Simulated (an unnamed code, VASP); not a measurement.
# CdPbS3 in two plane-wave programs, part 2 of 2

Aim: how closely do two programs agree when they are given the same cell, functional and k mesh? The cell is generated by rule, not measured, and may not be a known phase. The cell is taken from a series of runs on this material, whose earlier steps may have relaxed, scaled, displaced or heated it; both programs get it as it stands.

VASP 6.6.1 and the unnamed code.

So far: The structure; the unnamed code: relaxation of cell and atoms, r2SCAN.

## (3) VASP: relaxation of cell and atoms, r2SCAN

Level of this step: r2SCAN; plane waves and PAW (Cd, Pb_d, S); invented cell (VASP).

The same cell, functional, mesh and smearing now go to VASP, with its own data sets.

Lines of VASP's logs that name or quote its potential files are left out.

The input, INCAR:

```
SYSTEM = CdPbS3
PREC = Accurate
ENCUT = 550
EDIFF = 1E-07
NELM = 120
ISMEAR = 1
SIGMA = 0.2
LREAL = .FALSE.
ALGO = Normal
METAGGA = R2SCAN
LASPH = .TRUE.
NBANDS = 54
LORBIT = 11
LWAVE = .FALSE.
LCHARG = .FALSE.
ISIF = 3
IBRION = 2
NSW = 80
EDIFFG = -0.005
GGA_COMPAT = .FALSE.
NELMIN = 4
LMIXTAU = .TRUE.
KPAR = 2
```

The input, POSCAR:

```
CdPbS3
1.0
    3.4634160000      1.9996040000      5.8584360000
   -3.4634160000      1.9996040000      5.8584360000
    0.0000000000     -3.9992080000      5.8584360000
Cd Pb S
2 2 6
Direct
    0.7500000000      0.7500000000      0.7500000000
    0.2500000000      0.2500000000      0.2500000000
    0.5000000000      0.5000000000      0.5000000000
    0.0000000000      0.0000000000      1.0000000000
    0.6092674397      0.2500000000      0.8907325603
    0.3907325603      0.7500000000      0.1092674397
    0.8907325603      0.6092674397      0.2500000000
    0.1092674397      0.3907325603      0.7500000000
    0.2500000000      0.8907325603      0.6092674397
    0.7500000000      0.1092674397      0.3907325603
```

The input, KPOINTS:

```
Automatic mesh
0
Gamma
6 6 6
0 0 0
```

The projector-augmented-wave data sets are Cd, Pb_d and S (PBE family, release 64).

The run is started by

```console
> mpirun -np 2 vasp_std
```

Numbers of over 12 decimals in the logs are rounded to 6 here.

The program printed:

```text
[banner, memory and clock lines left out]
running    2 mpi-ranks, on    1 nodes
 distrk:  each k-point on    1 cores,    2 groups
 distr:  one band on    1 cores,    1 groups

 POSCAR found type information on POSCAR CdPbS
 POSCAR found :  3 types and      10 ions
|                                                                             |
|               ----> ADVICE to this user running VASP <----                  |
|                                                                             |
|     You enforced a specific xc type in the INCAR file but a different       |
|     [... a line on the potential file left out ...]
|     I HOPE YOU KNOW WHAT YOU ARE DOING!                                     |
|                                                                             |

 LDA part: xc-table for (None), standard interpolation
 POSCAR, INCAR and KPOINTS ok, starting setup
 FFT: planning ... GRIDC
 FFT: planning ... GRID_SOFT
 FFT: planning ... GRID
 WAVECAR not read
 entering main loop
       N       E                     dE             d eps       ncg     rms          rms(c)
DAV:   1     0.734041924893E+03    0.73404E+03   -0.42234E+04  3456   0.171E+03
DAV:   2    -0.989618198244E+02   -0.83300E+03   -0.80390E+03  3554   0.442E+02
DAV:   3    -0.219514293481E+03   -0.12055E+03   -0.11752E+03  4440   0.176E+02
DAV:   4    -0.226241676046E+03   -0.67274E+01   -0.66647E+01  4064   0.417E+01
DAV:   5    -0.226580776568E+03   -0.33910E+00   -0.33871E+00  5270   0.103E+01    0.140E+01
DAV:   6    -0.209847164671E+03    0.16734E+02   -0.14790E+01  4406   0.430E+01    0.145E+01
DAV:   7    -0.202272969034E+03    0.75742E+01   -0.29648E+00  3762   0.997E+00    0.896E+00
DAV:   8    -0.204581469765E+03   -0.23085E+01   -0.22721E+00  3814   0.786E+00    0.217E+00
DAV:   9    -0.202738178882E+03    0.18433E+01   -0.10761E+00  3718   0.638E+00    0.110E+00
DAV:  10    -0.202811423244E+03   -0.73244E-01   -0.19529E-01  3774   0.252E+00    0.486E-01
DAV:  11    -0.202878486642E+03   -0.67063E-01   -0.44807E-02  3720   0.128E+00    0.191E-01
DAV:  12    -0.202882882623E+03   -0.43960E-02   -0.98459E-03  3974   0.469E-01    0.964E-02
DAV:  13    -0.202878913922E+03    0.39687E-02   -0.38687E-03  3708   0.398E-01    0.710E-02
DAV:  14    -0.202883728346E+03   -0.48144E-02   -0.37582E-03  3768   0.367E-01    0.569E-02
[...]
DAV:  18    -0.202884599781E+03   -0.77739E-04   -0.18194E-05  3798   0.261E-02    0.860E-03
DAV:  19    -0.202884627859E+03   -0.28078E-04   -0.24391E-05  3792   0.292E-02    0.271E-03
DAV:  20    -0.202884628372E+03   -0.51294E-06   -0.19855E-06  4572   0.675E-03    0.256E-03
DAV:  21    -0.202884628550E+03   -0.17797E-06   -0.40830E-08  2304   0.132E-03    0.262E-03
DAV:  22    -0.202884628387E+03    0.16283E-06   -0.55987E-08  2298   0.193E-03    0.308E-03
DAV:  23    -0.202884628670E+03   -0.28272E-06   -0.41967E-07  3048   0.386E-03    0.253E-03
DAV:  24    -0.202884628771E+03   -0.10078E-06   -0.55872E-08  2256   0.172E-03    0.107E-03
DAV:  25    -0.202884628781E+03   -0.10244E-07   -0.13639E-08  2268   0.991E-04
   1 F= -.20288463E+03 E0= -.20289493E+03  d E =-.202885E+03
[...]
2 F= -.20288493E+03 E0= -.20289527E+03  d E =-.301034E-03
[...]
3 F= -.20288495E+03 E0= -.20289529E+03  d E =-.325621E-03
[...]
4 F= -.20288502E+03 E0= -.20289534E+03  d E =-.625848E-04
 trial-energy change:   -0.000063  1 .order   -0.000065   -0.000085   -0.000044
 step:   1.9656(harm=  1.9656)  dis= 0.00157  next Energy=  -202.885042 (dE=-0.876E-04)
 bond charge predicted
       N       E                     dE             d eps       ncg     rms          rms(c)
DAV:   1    -0.202885140712E+03   -0.12374E-03   -0.89264E-03  4168   0.660E-01    0.102E-01
DAV:   2    -0.202885050624E+03    0.90088E-04   -0.60446E-04  4618   0.200E-01    0.345E-02
DAV:   3    -0.202885036315E+03    0.14309E-04   -0.50726E-05  4506   0.566E-02    0.203E-02
DAV:   4    -0.202885032787E+03    0.35279E-05   -0.21499E-05  4620   0.347E-02    0.647E-03
DAV:   5    -0.202885036577E+03   -0.37904E-05   -0.49222E-06  3618   0.147E-02    0.280E-03
DAV:   6    -0.202885037109E+03   -0.53218E-06   -0.21858E-06  3688   0.984E-03    0.224E-03
DAV:   7    -0.202885038290E+03   -0.11809E-05   -0.38533E-07  3236   0.406E-03    0.853E-04
DAV:   8    -0.202885038306E+03   -0.15812E-07   -0.50763E-08  2234   0.154E-03
   5 F= -.20288504E+03 E0= -.20289535E+03  d E =-.839043E-04
 curvature:  -1.08 expect dE=-0.302E-05 dE for cont linesearch -0.280E-10
 trial: gam= 0.04161 g(F)=  0.392E-06 g(S)=  0.241E-05 ort = 0.504E-07 (trialstep = 0.116E+01)
 search vector abs. value=  0.297E-05
 reached required accuracy - stopping structural energy minimisation
```

From OUTCAR (step 3):

```text
ion  position               nearest neighbor table
   1  0.750  0.750  0.750-   6 2.49  10 2.49   8 2.49
   2  0.250  0.250  0.250-   5 2.49   9 2.49   7 2.49
   3  0.500  0.500  0.500-   7 2.66   8 2.66   5 2.66   6 2.66   9 2.66  10 2.66
   4  0.000  0.000  0.000-   7 2.66   8 2.66   9 2.66  10 2.66   5 2.66   6 2.66
   5  0.609  0.250  0.891-   2 2.49   3 2.66   4 2.66
   6  0.391  0.750  0.109-   1 2.49   3 2.66   4 2.66
   7  0.891  0.609  0.250-   2 2.49   3 2.66   4 2.66
   8  0.109  0.391  0.750-   1 2.49   3 2.66   4 2.66
   9  0.250  0.891  0.609-   2 2.49   4 2.66   3 2.66
  10  0.750  0.109  0.391-   1 2.49   4 2.66   3 2.66

  LATTYP: Found a trigonal (rhomboedric) cell.
 ALAT       =     7.0933023982
 COS(alpha) =     0.5231932842

 Subroutine GETGRP returns: Found 12 space group operations
 (whereof  6 operations were pure point group operations)

The static configuration has the point symmetry S_6 .
 The point group associated with its full space group is D_3d.

 Found     32 irreducible k-points:

   k-points           NKPTS =     32   k-points in BZ     NKDIM =     32   number of bands    NBANDS=     54

   dimension x,y,z NGX =    54 NGY =   54 NGZ =   54
   dimension x,y,z NGXF=   108 NGYF=  108 NGZF=  108

   ENCUT  =  550.0 eV  40.42 Ry    6.36 a.u.  13.56 13.56 13.56*2*pi/ulx,y,z

   NELECT =      88.0000    total number of electrons

 k-points in reciprocal lattice and weights: Automatic mesh
   0.00000000  0.00000000  0.00000000       0.005
   0.16666667  0.00000000  0.00000000       0.028
   0.33333333  0.00000000  0.00000000       0.028
   0.50000000  0.00000000  0.00000000       0.014
   0.16666667  0.16666667  0.00000000       0.028
   0.33333333  0.16666667  0.00000000       0.056
   0.50000000  0.16666667  0.00000000       0.056
  -0.33333333  0.16666667  0.00000000       0.056
  -0.16666667  0.16666667  0.00000000       0.028
[...]
-0.33333333  0.50000000  0.33333333       0.028
   0.50000000  0.50000000  0.50000000       0.005

 average (electrostatic) potential at core
       1 -43.2806       2 -43.2806       3-100.0406       4-100.0406       5 -90.4732
       6 -90.4732       7 -90.4732       8 -90.4732       9 -90.4732      10 -90.4732

 E-fermi :   2.9090

 k-point     1 :       0.0000    0.0000    0.0000
  band No.  band energies     occupation
    ...
     40       2.2369      2.00002
     41       2.6582      2.07066
     42       2.6582      2.07066
     43       2.6720      2.07040
     44       2.6720      2.07040
     45       2.9776      0.45586
     46       5.7985     -0.00000
     47       5.8994     -0.00000
     48       6.6233     -0.00000
     49       7.2109      0.00000
    ...

 k-point     2 :       0.1667    0.0000    0.0000
  band No.  band energies     occupation
    ...
     40       2.3741      2.00103
     41       2.4960      2.01288
     42       2.5692      2.03720
     43       2.6986      2.05943
     44       2.8736      1.29465
     45       3.0285      0.16218
     46       5.1798     -0.00000
     47       6.3430     -0.00000
     48       6.5329     -0.00000
     49       7.5044      0.00000
    ...

 k-point     3 :       0.3333    0.0000    0.0000
  band No.  band energies     occupation
    ...
     40       2.0136      2.00000
     41       2.2600      2.00004
     42       2.4888      2.01139
     43       2.6932      2.06299
     44       2.8453      1.50986
     45       3.3458     -0.00844
     46       4.2405     -0.00000
     47       6.7587     -0.00000
     48       6.9519      0.00000
     49       7.7632      0.00000
    ...

  Total       -0.0027732     -0.0027732      0.0219939     -0.0000000      0.0000000     -0.0000000
  in kB       -0.0182305     -0.0182305      0.1445845     -0.0000000      0.0000000     -0.0000000
  external PRESSURE =       0.0360411 kB  Pullay stress =       0.0000000 kB

  energy-cutoff  :      550.00
  volume of cell :      243.72
      direct lattice vectors                 reciprocal lattice vectors
     3.466009806  2.001101534  5.856528099     0.144258103  0.083287461  0.056916543
    -3.466009806  2.001101534  5.856528099    -0.144258103  0.083287461  0.056916543
    -0.000000000 -4.002203068  5.856528099     0.000000000 -0.166574923  0.056916543

 POSITION                                       TOTAL-FORCE (eV/Angst)
 -----------------------------------------------------------------------------------
     -0.00000      0.00000     13.17719         0.000000     -0.000000      0.000000
     -0.00000      0.00000      4.39240         0.000000     -0.000000      0.000000
     -0.00000      0.00000      8.78479         0.000000     -0.000000      0.000000
     -0.00000     -0.00000      0.00000         0.000000     -0.000000      0.000000
      1.24658     -1.84306     10.24892         0.000582      0.001008      0.000000
     -1.24658      1.84306      7.32066        -0.000582     -0.001008      0.000000
      0.97285      2.00110     10.24892        -0.001164     -0.000000      0.000000
     -0.97285     -2.00110      7.32066         0.001164     -0.000000     -0.000000
     -2.21943     -0.15804     10.24892         0.000582     -0.001008      0.000000
      2.21943      0.15804      7.32066        -0.000582      0.001008      0.000000
 -----------------------------------------------------------------------------------
    total drift:                               -0.000000     -0.000000      0.000000

  FREE ENERGIE OF THE ION-ELECTRON SYSTEM (eV)
  ---------------------------------------------------
  free  energy   TOTEN  =      -202.8850383060 eV

  energy  without entropy=     -202.9159654864  energy(sigma->0) =     -202.89534737

 reached required accuracy - stopping structural energy minimisation

 total charge
# of ion       s       p       d       tot
------------------------------------------
    1        0.412   0.265   9.569  10.246
    2        0.412   0.265   9.569  10.246
    3        1.185   0.747   9.905  11.837
    4        1.185   0.747   9.905  11.837
    5        1.341   2.361   0.000   3.702
    6        1.341   2.361   0.000   3.702
    7        1.341   2.361   0.000   3.702
    8        1.341   2.361   0.000   3.702
    9        1.341   2.361   0.000   3.702
   10        1.341   2.361   0.000   3.702
--------------------------------------------------
tot         11.239  16.190  38.949  66.378

[... 3 further parts left out ...]
```

The gap is under twice the smearing width, so the edge states are partly filled and the run can't tell a small gap from a semimetal. Methfessel-Paxton smearing is not meant for a cell with a gap. The run keeps the 12 symmetry operations of its start, so it cannot find a distortion of lower symmetry.

## (4) Differences

Known differences besides the potentials themselves: VASP keeps PBE cores, the unnamed code makes them for the functional; the data sets hold 104 valence electrons in the unnamed code (on its PAW soft_1 files) and 88 in VASP; the cutoff is 500 eV in the unnamed code and 550 eV in VASP; the unnamed code adds a Pulay correction to the stress that steers its cell, VASP none. Total energies have different zeros and are not compared.

The two programs side by side:

```tsv
quantity	unnamed code	VASP	difference
volume (Å³)	243.54	243.72	-0.07 %
edge a after relaxation, in the typed setting (Å)	7.096	7.093	+0.04 %
```

## (5) Outcome

* difference in volume (relaxation of cell and atoms, r2SCAN): -0.074 %

What this shows: The difference in volume is -0.074 % (relaxation of cell and atoms, r2SCAN), within the 1.2 % picked in this series as the mark of a large difference, as far as the stopping tolerances let one tell. The data sets hold unlike numbers of valence electrons (104 in the unnamed code and 88 in VASP), so part of the differences may come from the potentials. Such differences can come from data sets, numerical settings and the points named under the comparisons, not from the functional's error against experiment.

[Lines on the potential files, build, host, timing and source positions are cut from VASP's logs without a mark.]

[Logs are printed without paths, hosts, clocks, repeated set-up lines and the standing remarks that a program may print on its own settings, such as how far it seeks lower states.]

[Hosts, paths, dates, database ids (printed as entryN), source tags and the programs' standing remarks are cut or masked in the printed files.]

[VASP runs that did not converge can be left out without a line of their own.]
